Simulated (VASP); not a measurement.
# InHSCl₂: constrained RPA: how the levels kept from screening move one pair's Coulomb integrals

InHSCl₂, molecule in box, 5 atoms in the cell. PBE, constrained RPA for the effective Coulomb interaction; PAW potentials S_GW, In_d_GW, Cl_GW, H_GW (PBE set).

Room added around the molecule (Å): 8; Target states: HOMO and LUMO; Empty bands asked for: 400; Cutoff of the response function (eV): 80.

## Input

INCAR.step1:
```
SYSTEM = InHSCl2
ENCUT    = 420            ! plane-wave cutoff, eV
PREC     = Accurate       ! precision mode
ISMEAR   = -1             ! smearing method
SIGMA    = 0.02           ! smearing width, eV
LASPH    = .TRUE.         ! aspherical terms in the spheres
EDIFF    = 1E-7           ! SCF threshold, eV
GGA      = PE             ! functional
ALGO     = Normal         ! electronic algorithm
NELM     = 150            ! most SCF steps
LWAVE    = .TRUE.         ! write WAVECAR
LCHARG   = .FALSE.        ! write CHGCAR
```

INCAR.step2, as INCAR.step1 but for:
```
- NELM = 150
+ NELM = 40
+ NELMIN = 12
+ NBANDS = 417
+ LOPTICS = .TRUE.
```

INCAR.step3:
```
SYSTEM = InHSCl2
ENCUT    = 420            ! plane-wave cutoff, eV
PREC     = Accurate       ! precision mode
ISMEAR   = -1             ! smearing method
SIGMA    = 0.02           ! smearing width, eV
LASPH    = .TRUE.         ! aspherical terms in the spheres
GGA      = PE             ! functional
ALGO     = CRPA           ! electronic algorithm
NBANDS   = 420            ! bands
ENCUTGW  = 80             ! cutoff of the response function
PRECFOCK = Fast         
LOCALIZED_BASIS= BLOCH        
LWAVE    = .FALSE.        ! write WAVECAR
LCHARG   = .FALSE.        ! write CHGCAR
NTARGET_STATES= 17 18         
```

INCAR.step4, as INCAR.step3 but for:
```
+ NCRPA_BANDS = 17 18
```

INCAR.step5 to INCAR.step6 change the same tag again: NCRPA_BANDS = 16 17 18 19, 15 16 17 18 19 20.

KPOINTS:
```
k-points
0
Gamma
  1 1 1
```

POSCAR:
```
InHSCl2
1.0
   11.3800000000      0.0000000000      0.0000000000
    0.0000000000     11.4500000000      0.0000000000
    0.0000000000      0.0000000000     10.2200000000
S In Cl H
1 1 2 1
Direct
    0.4493277700      0.6446943200      0.6030137000
    0.4872627400      0.4518908300      0.5352739700
    0.6485369000      0.3494803500      0.6084442300
    0.3630272400      0.3572707500      0.3915557700
    0.3514631000      0.6505196500      0.5294911900
```

Commands (each step's output is kept before the next begins):
```
cat potpaw_PBE.64/S_GW/POTCAR potpaw_PBE.64/In_d_GW/POTCAR potpaw_PBE.64/Cl_GW/POTCAR potpaw_PBE.64/H_GW/POTCAR > POTCAR
cp INCAR.step1 INCAR
mpirun -np 4 vasp_std > vasp.out
cp INCAR.step2 INCAR
mpirun -np 4 vasp_std > vasp.out
cp INCAR.step3 INCAR
mpirun -np 4 vasp_std > vasp.out
rm WFULL*.tmp
cp INCAR.step4 INCAR
mpirun -np 4 vasp_std > vasp.out
rm WFULL*.tmp
cp INCAR.step5 INCAR
mpirun -np 4 vasp_std > vasp.out
rm WFULL*.tmp
cp INCAR.step6 INCAR
mpirun -np 4 vasp_std > vasp.out
```

## Result

- Smallest screened Coulomb mean in the table (eV): 5.86
- Largest (eV): 6.01

The same integrals with different levels kept from screening:

| Transitions left out of the screening | Number of target states | Screened Coulomb mean (eV) | Screened exchange between states (eV) | Bare exchange between states (eV) |
|---|---|---|---|---|
| nothing | 2 | 5.86 | 0.12 | 0.18 |
| HOMO and LUMO (bands 17 to 18) | 2 | 5.86 | 0.13 | 0.18 |
| HOMO-1 to LUMO+1 (bands 16 to 19) | 2 | 6.00 | 0.14 | 0.18 |
| HOMO-2 to LUMO+2 (bands 15 to 20) | 2 | 6.01 | 0.14 | 0.18 |

Target levels:

| Band | Energy (eV) | Occupation |
|---|---|---|
| 17 | -6.43 | 1.00 |
| 18 | -2.73 | 0.00 |

VASP 6.6.1 took 170 s on 4 cores (AMD EPYC 9R45 (Zen 5)), a shared host.
